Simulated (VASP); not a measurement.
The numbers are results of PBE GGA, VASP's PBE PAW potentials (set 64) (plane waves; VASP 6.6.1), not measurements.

Input for VASP

POSCAR:
```
AlZn35O35
1.0
  4.9323206973  -8.5430314063   0.0000000000
  4.9323206973   8.5430314063   0.0000000000
  0.0000000000   0.0000000000  10.5847754337
Zn O Al
35 35 1
Cart
  1.6362109347  -0.9604004795   2.6230695853
  1.6401579582   0.9462664748  10.5730327643
  1.6466798490  -0.9706521949   7.9696923282
  1.5053326834   0.8613469187   5.3479748728
  3.2747337708   1.9022929675   2.5020113944
  3.2874093275   3.8010731003  10.5762264048
  3.2860251373   1.8982519958   7.9437968614
  3.2880234493   3.9593026472   5.3472549577
  4.9377407984   4.7555403565   2.6240877751
  4.9276249129   6.6452230886  10.5800742692
  4.9500768299   4.7503765886   7.9686999716
  4.9435816289   6.6353947299   5.3025028871
  3.2870660089  -3.7971380784   2.6412663343
  3.2866624020  -1.9059236106   0.0182220550
  3.2864666653  -3.7992834822   7.9554409347
  3.2806974156  -1.9157548005   5.3170931490
  4.9303559774  -0.9539285181   2.6337716623
  4.9331744914   0.9459124354   0.0056024412
  4.9363124634  -0.9992915681   7.9759953333
  6.5763896228   1.9007695203   2.6352855646
  6.5783733124   3.7954456928   0.0178064925
  6.6173065291   1.9152869815   7.9735000011
  6.5831566371   3.8082424131   5.3161930546
  4.9133974100  -6.6292157373   2.6234184765
  4.9225083740  -4.7441091150  10.5827417353
  4.9276841531  -6.6377917140   7.9697711636
  4.9215905924  -4.7438352390   5.3226571696
  6.5529409307  -3.7927970685   2.6230164699
  6.5778491488  -1.8979573663   0.0147914817
  6.5662338586  -3.8016578426   7.9680710041
  6.6149581713  -1.9101811909   5.3152202270
  8.2244979029  -0.9534090522   2.6390195019
  8.2170669909   0.9405113336   0.0144910995
  8.2298214642  -0.9579423076   7.9599113648
  8.2471274105   0.9206849183   5.3159619593
  1.6627297561  -0.9516664361   4.6422585885
  1.6425867123   0.9564794596   2.0358062337
  1.6484226317  -0.9476218319   9.9612563588
  1.6580946956   0.9474770207   7.2932650681
  3.2809109989   3.7900100079   2.0382400271
  3.2975996061   1.8928806929   9.9348773329
  3.2951489584   3.7828025394   7.2914687565
  4.9390081700   4.7267110273   4.6428423484
  4.9292836874   6.6439969252   2.0077093379
  4.9310825240   4.7381801452   9.9603571303
  4.9391821926   6.6380597328   7.2953288802
  3.2859571891  -3.7991392690   4.6593852294
  3.2976615215  -1.8900525446   2.0372056141
  3.2790814917  -3.7963656183   9.9529166079
  3.2959017963  -1.8935451690   7.2982812609
  4.9420393321  -0.7888705117   4.7232273310
  4.9179006336   0.9555480855   2.0481817193
  4.9304128786  -0.9384436398   9.9521064101
  4.9410906229   0.9400974391   7.1326648192
  6.4362485877   1.8056412313   4.7234070615
  6.5730194016   3.7828996036   2.0370005859
  6.5634113785   1.8884404899   9.9499975460
  6.5735236115   3.7832349082   7.2973336621
  4.9273064256  -6.6426856058   4.6487339456
  4.9244474725  -4.7436989657   2.0077519469
  4.9299661425  -6.6526893017   9.9618513174
  4.9347321360  -4.7508994264   7.3102290622
  6.5667487134  -3.7961554393   4.6478242053
  6.5628522521  -1.8892999129   2.0344406876
  6.5791883690  -3.7970908030   9.9604289914
  6.5772509426  -1.9016238705   7.2970909341
  8.2270899247  -0.9542789421   4.6536587950
  8.2020259489   0.9534886066   2.0347566358
  8.2140244829  -0.9504080801   9.9543570583
  8.2205317893   0.9451454292   7.2979377426
  5.0674472348   0.8663184837   5.3638206245
```

**INCAR**
```
SYSTEM = AlZn35O35
PREC = Normal
ENCUT = 400
EDIFF = 1E-6
NELM = 100
ALGO = Fast
LREAL = Auto
LASPH = .TRUE.
ISMEAR = 0
SIGMA = 0.05
GGA = PE
LMAXMIX = 4
LWAVE = .FALSE.
LCHARG = .FALSE.
NELMIN = 4
ISYM = 0
NELECT = 632.0
ISPIN = 2
NUPDOWN = 2
MAGMOM = 71*0.0282
LORBIT = 11
LHYPERFINE = .TRUE.
```

### KPOINTS
```
Automatic mesh
0
Gamma
1 1 1
0 0 0
```

POTCAR, in this order: Zn O Al (PBE.64 set). Program: vasp_gam. Read from the step before: WAVECAR.

At this cut-off the stress carries a Pulay error, which pulls relaxed volumes low. The cell is charged, with a uniform compensating background. NUPDOWN = 2 holds it in a triplet. This is an excited state: the highest filled spin-up level lies above the lowest empty spin-down level.  The supercell is sampled at Γ alone, which is coarse: total energies, pressure and levels can be off, energies of defects by several tenths of an eV.

**Question.** Estimate the energy per atom (σ→0) and the pressure.

**Answer.** 
- energy per atom (σ→0) = -4.481 eV/atom
- pressure = -46.7 kbar

### OSZICAR
```
       N       E                     dE             d eps       ncg     rms          rms(c)
DAV:   1    -0.318154381119E+03   -0.31815E+03   -0.74503E-05  2008   0.180E-01    0.145E-02
RMM:   2    -0.318154378004E+03    0.31142E-05   -0.47154E-05  1740   0.192E-02    0.728E-03
RMM:   3    -0.318154375762E+03    0.22427E-05   -0.68078E-06  1643   0.688E-03    0.288E-03
RMM:   4    -0.318154374503E+03    0.12585E-05   -0.29489E-06  1245   0.273E-03    0.208E-03
RMM:   5    -0.318154374310E+03    0.19347E-06   -0.10562E-06  1098   0.198E-03
   1 F= -.31815437E+03 E0= -.31815437E+03  d E =-.297971E-05  mag=     2.0000
```

The cell is a supercell with a defect, built from ZnO (wurtzite): Al_Zn-vac_O, charge +1.
